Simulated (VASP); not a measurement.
# KSeO3 (Pm-3m) in VASP: notebook, part 3 of 3

VASP 6.6.1. Earlier steps stand in the parts before.

## (5) Single point, r2SCAN

This run uses another cell than the first one, of 11.74 Å³/atom, 1.030 times its volume.

File POSCAR:

```
KSeO3
1.0
    3.8861453935      0.0000000000      0.0000000000
    0.0000000000      3.8861453935      0.0000000000
    0.0000000000      0.0000000000      3.8861453935
K Se O
1 1 3
Direct
    0.0000000000      0.0000000000      0.0000000000
    0.5000000000      0.5000000000      0.5000000000
    0.5000000000      0.5000000000      0.0000000000
    0.0000000000      0.5000000000      0.5000000000
    0.5000000000      0.0000000000      0.5000000000
```

File INCAR.step1:

```
  ALGO = Normal
  EDIFF = 1E-4
  ENCUT = 520
  GGA = PE
  ISMEAR = -1
  LASPH = T
  LCHARG = F
  LREAL = F
  LWAVE = T
  NBANDS = 24
  NELM = 100
  PREC = Accurate
  SIGMA = 0.1
```

File INCAR.step2:

```
  ALGO = Normal
  EDIFF = 1E-7
  ENCUT = 520
  ISIF = 2
  ISMEAR = -1
  ISTART = 1
  LASPH = T
  LCHARG = T
  LELF = T
  LMIXTAU = T
  LREAL = F
  LVHAR = T
  LWAVE = F
  METAGGA = R2SCAN
  NBANDS = 24
  NELM = 100
  PREC = Accurate
  SIGMA = 0.1
```

File KPOINTS:

```
k-points
0
Gamma
  11 11 11
```

Potentials or basis: VASP PAW PBE potentials, release 64 (K_sv, Se, O).

Started as:

```sh
$ cat potpaw_PBE.64/K_sv/POTCAR potpaw_PBE.64/Se/POTCAR potpaw_PBE.64/O/POTCAR > POTCAR
$ cp INCAR.step1 INCAR
$ mpirun -np 1 vasp_std > vasp.out
$ cp INCAR.step2 INCAR
$ mpirun -np 1 vasp_std > vasp.out
```

OUTCAR:

```text
EDIFF = 1E-7
   ENCUT = 520
   ISIF = 2
   ISMEAR = -1
   ISTART = 1
   LASPH = T
   LREAL = F
   METAGGA = R2SCAN
   NELM = 100
   PREC = Accurate

 ion  position               nearest neighbor table
   1  0.000  0.000  0.000-   3 2.75   4 2.75   5 2.75   4 2.75   5 2.75   3 2.75   4 2.75   4 2.75
                             3 2.75   5 2.75   5 2.75   3 2.75
   2  0.500  0.500  0.500-   3 1.94   4 1.94   5 1.94   3 1.94   5 1.94   4 1.94
   3  0.500  0.500  0.000-   2 1.94   2 1.94   1 2.75   1 2.75   1 2.75   1 2.75
   4  0.000  0.500  0.500-   2 1.94   2 1.94   1 2.75   1 2.75   1 2.75   1 2.75
   5  0.500  0.000  0.500-   2 1.94   2 1.94   1 2.75   1 2.75   1 2.75   1 2.75

  LATTYP: Found a simple cubic cell.
 ALAT       =     3.8861453935

  Lattice vectors:

 A1 = (   3.8861453935,   0.0000000000,   0.0000000000)
 A2 = (   0.0000000000,   3.8861453935,   0.0000000000)
 A3 = (   0.0000000000,   0.0000000000,   3.8861453935)

Analysis of symmetry for initial positions (statically):
=====================================================================
 Subroutine PRICEL returns:
 Original cell was already a primitive cell.

 Routine SETGRP: Setting up the symmetry group for a
 simple cubic supercell.

 Subroutine GETGRP returns: Found 48 space group operations
 (whereof 48 operations were pure point group operations)
 out of a pool of 48 trial point group operations.

The static configuration has the point symmetry O_h .

Analysis of symmetry for dynamics (positions and initial velocities):
=====================================================================
 Subroutine PRICEL returns:
 Original cell was already a primitive cell.

 Routine SETGRP: Setting up the symmetry group for a
 simple cubic supercell.

 Subroutine GETGRP returns: Found 48 space group operations
 (whereof 48 operations were pure point group operations)
 out of a pool of 48 trial point group operations.

The dynamic configuration has the point symmetry O_h .

 Subroutine INISYM returns: Found 48 space group operations
 (whereof 48 operations are pure point group operations),
 and found     1 'primitive' translations

----------------------------------------------------------------------------------------

                                     Primitive cell

  volume of cell :      58.6891

  direct lattice vectors                    reciprocal lattice vectors
     3.886145394  0.000000000  0.000000000     0.257324392  0.000000000  0.000000000
     0.000000000  3.886145394  0.000000000     0.000000000  0.257324392  0.000000000
     0.000000000  0.000000000  3.886145394     0.000000000  0.000000000  0.257324392

  length of vectors
     3.886145394  3.886145394  3.886145394     0.257324392  0.257324392  0.257324392

  position of ions in fractional coordinates (direct lattice)
     0.000000000  0.000000000  0.000000000
     0.500000000  0.500000000  0.500000000
     0.500000000  0.500000000  0.000000000
     0.000000000  0.500000000  0.500000000
     0.500000000  0.000000000  0.500000000

  ion indices of the primitive-cell ions
   primitive index   ion index
                 1           1
                 2           2
                 3           3
                 4           4
                 5           5

----------------------------------------------------------------------------------------

 KPOINTS: k-points

Automatic generation of k-mesh.
 Grid dimensions read from file:
 generate k-points for:   11   11   11

 Generating k-lattice:

  Cartesian coordinates                     Fractional coordinates (reciprocal lattice)
     0.023393127  0.000000000  0.000000000     0.090909091  0.000000000  0.000000000
     0.000000000  0.023393127  0.000000000     0.000000000  0.090909091  0.000000000
     0.000000000  0.000000000  0.023393127     0.000000000  0.000000000  0.090909091

  Length of vectors
     0.023393127  0.023393127  0.023393127

  Shift w.r.t. Gamma in fractional coordinates (k-lattice)
     0.000000000  0.000000000  0.000000000

 Subroutine IBZKPT returns following result:
 ===========================================

 Found     56 irreducible k-points:

 Following reciprocal coordinates:
            Coordinates               Weight
  0.000000  0.000000  0.000000      1.000000
  0.090909  0.000000  0.000000      6.000000
  0.181818  0.000000  0.000000      6.000000
  0.272727  0.000000  0.000000      6.000000
  0.363636  0.000000  0.000000      6.000000
  0.454545  0.000000  0.000000      6.000000
[... 16 lines left out ...]
  0.181818  0.090909  0.090909     24.000000
  0.272727  0.090909  0.090909     24.000000
 [... further k-points ...]
   k-points           NKPTS =     56   k-points in BZ     NKDIM =     56   number of bands    NBANDS=     24
   number of dos      NEDOS =    301   number of ions     NIONS =      5
   total plane-waves  NPLWV =  27000
   dimension x,y,z NGX =    30 NGY =   30 NGZ =   30
   dimension x,y,z NGXF=    60 NGYF=   60 NGZF=   60
   ions per type =               1   1   3
   NGX,Y,Z   is equivalent  to a cutoff of  12.83, 12.83, 12.83 a.u.
   NGXF,Y,Z  is equivalent  to a cutoff of  25.67, 25.67, 25.67 a.u.
 SYSTEM =  unknown system
   PREC   = accura    normal or accurate (medium, high low for compatibility)
   ISTART =      1    job   : 0-new  1-cont  2-samecut
   ICHARG =      0    charge: 1-file 2-atom 10-const
   ISPIN  =      1    spin polarized calculation?
   LNONCOLLINEAR =      F non collinear calculations
   LSORBIT =      F    spin-orbit coupling
   LASPH  =      T    aspherical Exc in radial PAW
   ENCUT  =  520.0 eV  38.22 Ry    6.18 a.u.   7.23  7.23  7.23*2*pi/ulx,y,z
   NELM   =    100;   NELMIN=  2; NELMDL=  0     # of ELM steps
   EDIFF  = 0.1E-06   stopping-criterion for ELM
   LREAL  =      F    real-space projection
   EDIFFG = 0.1E-05   stopping-criterion for IOM
   NSW    =      0    number of steps for IOM
   IBRION =     -1    ionic relax: 0-MD 1-quasi-New 2-CG
   NFREE  =      0    steps in history (QN), initial steepest desc. (CG)
   ISIF   =      2    stress and relaxation
   ISYM   =      2    0-nonsym 1-usesym 2-fastsym
   POTIM  = 0.5000    time-step for ionic-motion
   TEBEG  =    0.0;   TEEND  =   0.0 temperature during run
   PSTRESS=    0.0 pullay stress
   NELECT =      33.0000    total number of electrons
   NUPDOWN=      -1.0000    fix difference up-down
   EMIN   =  10.00;   EMAX   =-10.00  energy-range for DOS
   EFERMI =   0.00;   METHOD = LEGACY
   ISMEAR =    -1;   SIGMA  =   0.10  broadening in eV -4-tet -1-fermi 0-gaus
   EFERMI_NEDOS =   21; number of points for ismear=-14 and -15
   IALGO  =     38    algorithm
   IMIX   =      4    mixing-type and parameters
     AMIX     =   0.40;   BMIX     =  1.00
     AMIX_MAG =   1.60;   BMIX_MAG =  1.00
  volume/ion in A,a.u.               =      11.74        79.21
  Fermi-wavevector in a.u.,A,eV,Ry     =   1.351223  2.553442 24.841574  1.825804
  Thomas-Fermi vector in A             =   2.478663
   LORBIT       =      0    0 simple, 1 ext, 2 COOP (PROOUT), +10 PAW based schemes
   METAGGA = R2SCAN    functional components
   LHFCALC =     F    Hartree Fock is set to
   AEXX    =    0.0000 exact exchange contribution
   IVDW    =     0    specifies the selected vdW correction
   LEPSILON=     F    determine dielectric tensor
   LRPA    =     F    only Hartree local field effects (RPA)
 non-spin polarized calculation
  energy-cutoff  :      520.00
  volume of cell :       58.69
 maximum number of plane-waves:      1604
 NGX is ok and might be reduce to    30
   NGX = 15   NGY = 15   NGZ = 15

 number of electron      33.0000018 magnetization

 Free energy of the ion-electron system (eV)
  ---------------------------------------------------
  ext. energy  EPLUGINS =         0.00000000
  ---------------------------------------------------
  free energy    TOTEN  =       -42.30183075 eV

  energy without entropy =      -42.27023832  energy(sigma->0) =      -42.28603454

 E-fermi :   2.5562     XC(G=0): -11.5555

 val. band max:        2.5274861664   @ k =   0.4545   0.0909   0.0000
 cond. band min:       2.5718405746   @ k =   0.4545   0.0909   0.0909
 fundamental gap:      0.0443544082
 Fermi energy:         2.5561957190

 k-point     1 :       0.0000    0.0000    0.0000
  band No.  band energies     occupation
      1     -25.6112      2.00000
      2     -19.1137      2.00000
      3     -15.1794      2.00000
      4     -15.1794      2.00000
      5      -8.5249      2.00000
      6      -8.5249      2.00000
[... 637 lines left out ...]
     23      13.0483      0.00000
     24      13.5038      0.00000

 [... further k-points ...]
[... 5 lines left out ...]
  --------------------------------------------------------------------------------------
  -------------------------------------------------------------------------------------
  Total       -0.6557819     -0.6557819     -0.6557819     -0.0000000      0.0000000      0.0000000
  in kB      -17.9024673    -17.9024673    -17.9024673     -0.0000000      0.0000000      0.0000000
  external PRESSURE =     -17.9024673 kB  Pullay stress =       0.0000000 kB

 VOLUME and BASIS-vectors are now :
 -----------------------------------------------------------------------------
  energy-cutoff  :      520.00
  volume of cell :       58.69
      direct lattice vectors                 reciprocal lattice vectors
     3.886145394  0.000000000  0.000000000     0.257324392  0.000000000  0.000000000
     0.000000000  3.886145394  0.000000000     0.000000000  0.257324392  0.000000000
     0.000000000  0.000000000  3.886145394     0.000000000  0.000000000  0.257324392

 POSITION                                       TOTAL-FORCE (eV/Angst)
 -----------------------------------------------------------------------------------
      0.00000      0.00000      0.00000         0.000000      0.000000      0.000000
      1.94307      1.94307      1.94307         0.000000      0.000000      0.000000
      1.94307      1.94307      0.00000         0.000000      0.000000      0.000000
      0.00000      1.94307      1.94307         0.000000      0.000000      0.000000
      1.94307      0.00000      1.94307         0.000000      0.000000      0.000000
 -----------------------------------------------------------------------------------
    total drift:                                0.000000      0.000000     -0.000000

  FREE ENERGIE OF THE ION-ELECTRON SYSTEM (eV)
  ---------------------------------------------------
  free  energy   TOTEN  =       -42.3018307456 eV

  energy  without entropy=      -42.2702383245  energy(sigma->0) =      -42.28603454
```

Run time: 2.2 min. Hardware: 1 thread of Intel Xeon 6975P-C (Granite Rapids), shared host; peak memory 0.22 GiB.

Results:

- Free energy: -42.3018 eV
- Pressure: -1.8 GPa

Levels at points of the mesh, in eV from the Fermi level:
| k point | band 13 | band 14 | band 15 | band 16 | band 17 | band 18 | band 19 | band 20 | band 21 | band 22 |
| --- | --- | --- | --- | --- | --- | --- | --- | --- | --- | --- |
| (0.00, 0.00, 0.00) | -1.32 | -1.32 | -1.08 | -1.08 | -1.08 | 8.95 | 8.96 | 8.96 | 10.05 | 10.05 |

Caveat: the PAW data sets were made with another functional, which shifts forces and pressure a little; an odd number of electrons without spin polarisation forces a metal; a magnetic or distorted state may lie lower.

## (6) Summary

| cell | gap on the mesh (eV) | pressure (GPa) |
| --- | --- | --- |
| a = 3.847 Å, 5 atoms | none | 2.1 |
| a = 3.867 Å, 5 atoms | none | 0.1 |
| a = 3.886 Å, 5 atoms | none | -1.8 |

Alike in all rows: task single point; level r2SCAN; potentials or basis VASP PAW PBE potentials, release 64 (K_sv, Se, O); no spin polarisation; k mesh 11 × 11 × 11; cutoff (eV) 520; smearing fermi-dirac 0.1 eV.

Caveats: the PAW data sets were made with another functional, which shifts forces and pressure a little; an odd number of electrons without spin polarisation forces a metal; a magnetic or distorted state may lie lower.

Total energies depend on the potentials used, so only differences within one code and one set of settings carry meaning.
